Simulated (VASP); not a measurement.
Consider the following.

```
CELL_PARAMETERS angstrom
      2.83792     0.00000     0.00000
      0.00000     2.83792     0.00000
      0.00000     0.00000     3.72073
ATOMIC_POSITIONS crystal
  Cu 0.00000 0.00000 0.00000
  Au 0.50000 0.50000 0.50000
```

The numbers are results of PBE GGA, VASP's PBE PAW potentials (set 64) (plane waves; VASP), not measurements. Numerical set-up: 480 eV cut-off, 12×12×10 Γ-centred mesh, first-order Methfessel-Paxton smearing of 0.10 eV, potentials Cu Au.

Each relaxation starts from this cell, whose c/a ratio was not relaxed beforehand; other phases were not tried.

Task: The cell is relaxed at 2 GPa. What happens?

Result: The volume per atom goes from 14.98 to 14.79 Å³ (-1.3 %), and the cell becomes a = 2.887 Å, b = 2.887 Å, c = 3.550 Å, α = 90.00°, β = 90.00°, γ = 90.00°, space group P4/mmm. The longer a and the much shorter c come from the release of the starting cell's unrelaxed c/a ratio, not from the pressure.

Task: The cell is relaxed at 10 GPa. What happens?

Result: The volume per atom goes from 14.98 to 14.12 Å³ (-5.8 %), and the cell becomes a = b = 2.841 Å, c = 3.499 Å, α = β = γ = 90.00°, space group P4/mmm.

Failed runs are left out, and for metals the shear rows, which the mesh's noise covers.

The compound is CuAu in the L1_0 structure.
